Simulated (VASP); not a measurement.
All values below come from PW91 GGA, VASP's PBE PAW potentials (set 64) (plane waves; VASP).

A VASP calculation is set up with these files.

INCAR:
```
! general
SYSTEM  = SnTe
PREC    = Accurate
ENCUT   = 520
LREAL   = .False.
LASPH   = .True.

! electronic loop
EDIFF   = 1E-7
NELM    = 100
ALGO    = Normal
LMAXMIX = 4

! smearing
ISMEAR  = 0
SIGMA   = 0.05

! functional
GGA     = 91

! ions
ISIF    = 2

! output
LWAVE   = .False.
LCHARG  = .False.
```

POSCAR:
```
SnTe
1
    0.0000000000     3.2356017744     3.2356017744
    3.2356017744     0.0000000000     3.2356017744
    3.2356017744     3.2356017744     0.0000000000
Sn Te
1 1
Direct
  0.0000000000   0.0000000000   0.0000000000
  0.5000000000   0.5000000000   0.5000000000
```

**KPOINTS**
```
Automatic mesh
0
Gamma
7 7 7
0 0 0
```

POTCAR, in this order: Sn_d Te (PBE.64 set). Program: vasp_std.

What VASP printed:

OUTCAR:
```
 ion  position               nearest neighbor table
   1  0.000  0.000  0.000-   2 3.24   2 3.24   2 3.24   2 3.24   2 3.24   2 3.24
   2  0.500  0.500  0.500-   1 3.24   1 3.24   1 3.24   1 3.24   1 3.24   1 3.24
  LATTYP: Found a face centered cubic cell.
 ALAT       =     6.4712035488
 Subroutine PRICEL returns:
 Original cell was already a primitive cell.
 Subroutine GETGRP returns: Found 48 space group operations
The static configuration has the point symmetry O_h .
The dynamic configuration has the point symmetry O_h .
 Subroutine INISYM returns: Found 48 space group operations
 Subroutine IBZKPT returns following result:
 Found     20 irreducible k-points:

 Following reciprocal coordinates:
            Coordinates               Weight
  0.000000  0.000000  0.000000      1.000000
  0.142857  0.000000  0.000000      8.000000
  0.285714  0.000000  0.000000      8.000000
  0.428571  0.000000  0.000000      8.000000
  0.142857  0.142857  0.000000      6.000000
  0.285714  0.142857  0.000000     24.000000
  0.428571  0.142857  0.000000     24.000000
 -0.428571  0.142857  0.000000     24.000000
 -0.285714  0.142857  0.000000     24.000000
 -0.142857  0.142857  0.000000     12.000000
  0.285714  0.285714  0.000000      6.000000
  0.428571  0.285714  0.000000     24.000000
 -0.428571  0.285714  0.000000     24.000000
 -0.285714  0.285714  0.000000     12.000000
  0.428571  0.428571  0.000000      6.000000
 -0.428571  0.428571  0.000000     12.000000
  0.428571  0.285714  0.142857     24.000000
 -0.428571  0.285714  0.142857     48.000000
 -0.428571  0.428571  0.142857     24.000000
 -0.285714  0.428571  0.142857     24.000000
   k-points           NKPTS =     20   k-points in BZ     NKDIM =     20   number of bands    NBANDS=     14
   number of dos      NEDOS =    301   number of ions     NIONS =      2
   total plane-waves  NPLWV =  46656
   dimension x,y,z NGX =    36 NGY =   36 NGZ =   36
...
```

### OSZICAR
```
       N       E                     dE             d eps       ncg     rms          rms(c)
DAV:   1     0.120110511531E+03    0.12011E+03   -0.96396E+03   566   0.159E+03
DAV:   2     0.285442935789E+01   -0.11726E+03   -0.11541E+03   584   0.354E+02
DAV:   3    -0.742110174787E+01   -0.10276E+02   -0.10252E+02   740   0.960E+01
DAV:   4    -0.768531924366E+01   -0.26422E+00   -0.26413E+00   610   0.173E+01
DAV:   5    -0.769630732901E+01   -0.10988E-01   -0.10988E-01   772   0.343E+00    0.372E+00
DAV:   6    -0.761469413009E+01    0.81613E-01   -0.21730E-01   700   0.363E+00    0.237E+00
DAV:   7    -0.761500725061E+01   -0.31312E-03   -0.59287E-02   650   0.152E+00    0.869E-01
DAV:   8    -0.761581935821E+01   -0.81211E-03   -0.67351E-03   608   0.776E-01    0.155E-01
DAV:   9    -0.761591015210E+01   -0.90794E-04   -0.78577E-04   758   0.262E-01    0.441E-02
DAV:  10    -0.761591791758E+01   -0.77655E-05   -0.86229E-05   608   0.831E-02    0.292E-02
DAV:  11    -0.761592565781E+01   -0.77402E-05   -0.33668E-05   614   0.493E-02    0.184E-02
DAV:  12    -0.761592561115E+01    0.46662E-07   -0.19689E-06   680   0.955E-03    0.905E-03
DAV:  13    -0.761592520709E+01    0.40406E-06   -0.22454E-07   576   0.316E-03    0.268E-03
DAV:  14    -0.761592517503E+01    0.32064E-07   -0.14672E-07   328   0.428E-03
   1 F= -.76159252E+01 E0= -.76159252E+01  d E =-.610021E-14
```

OUTCAR:
```
------------------------ aborting loop because EDIFF is reached ----------------------------------------
  FORCE on cell =-STRESS in cart. coord.  units (eV):
  Direction    XX          YY          ZZ          XY          YZ          ZX
  --------------------------------------------------------------------------------------
  Total       -0.4850423     -0.4850423     -0.4850423      0.0000000      0.0000000      0.0000000
  in kB      -11.4708352    -11.4708352    -11.4708352      0.0000000      0.0000000      0.0000000
  external PRESSURE =     -11.4708352 kB  Pullay stress =       0.0000000 kB
  volume of cell :       67.75
      direct lattice vectors                 reciprocal lattice vectors
     0.000000000  3.235601774  3.235601774    -0.154530760  0.154530760  0.154530760
     3.235601774  0.000000000  3.235601774     0.154530760 -0.154530760  0.154530760
     3.235601774  3.235601774  0.000000000     0.154530760  0.154530760 -0.154530760
 POSITION                                       TOTAL-FORCE (eV/Angst)
 -----------------------------------------------------------------------------------
      0.00000      0.00000      0.00000         0.000000     -0.000000     -0.000000
      3.23560      3.23560      3.23560        -0.000000      0.000000      0.000000
 -----------------------------------------------------------------------------------
    total drift:                               -0.000000      0.000000      0.000000
  FREE ENERGIE OF THE ION-ELECTRON SYSTEM (eV)
  ---------------------------------------------------
  free  energy   TOTEN  =        -7.6159251750 eV

  energy  without entropy=       -7.6159251750  energy(sigma->0) =       -7.61592518
```
(Selected blocks of OUTCAR.)

**OUTCAR**
```
 val. band max:        5.6385389673   @ k =   0.4286   0.0000   0.0000

 cond. band min:       6.3140639624   @ k =   0.4286   0.0000   0.0000


 Fermi energy:         5.8905512050

 k-point     1 :       0.0000    0.0000    0.0000
  band No.  band energies     occupation
      1     -15.9172      2.00000
      2     -15.9172      2.00000
      3     -15.9140      2.00000
      4     -15.9140      2.00000
      5     -15.9140      2.00000
      6      -6.2778      2.00000
      7       0.9784      2.00000
      8       4.0164      2.00000
      9       4.0164      2.00000
     10       4.0164      2.00000
     11       9.1105      0.00000
     12       9.1105      0.00000
     13       9.1105      0.00000
     14      10.8596      0.00000

 k-point     2 :       0.1429    0.0000    0.0000
  band No.  band energies     occupation
      1     -15.9177      2.00000
      2     -15.9177      2.00000
      3     -15.9137      2.00000
      4     -15.9131      2.00000
      5     -15.9131      2.00000
      6      -6.1270      2.00000
      7       0.3167      2.00000
      8       4.0478      2.00000
      9       4.0478      2.00000
     10       4.4513      2.00000
     11       8.3803      0.00000
     12       8.3832      0.00000
     13       8.3832      0.00000
     14      10.8098      0.00000

 k-point     3 :       0.2857    0.0000    0.0000
  band No.  band energies     occupation
      1     -15.9192      2.00000
      2     -15.9192      2.00000
      3     -15.9132      2.00000
      4     -15.9110      2.00000
      5     -15.9110      2.00000
      6      -5.7196      2.00000
      7      -0.8962      2.00000
      8       4.1571      2.00000
      9       4.1571      2.00000
     10       5.0931      2.00000
     11       7.2353      0.00000
     12       7.2694      0.00000
     13       7.2694      0.00000
     14      11.4131      0.00000

 k-point     4 :       0.4286    0.0000    0.0000
  band No.  band energies     occupation
...
```

Unless said otherwise, spin-orbit coupling is left out, though it shifts the bands of the heavy elements here.

The compound is SnTe in the rock salt structure, which distorts at low temperature. This cell is one point of a volume scan, at 1.03 of the reference volume. The 7 × 7 × 7 mesh misses the L point, at or near which the band edges of SnTe lie, so the printed band edges are only those on the mesh and overestimate the gap.
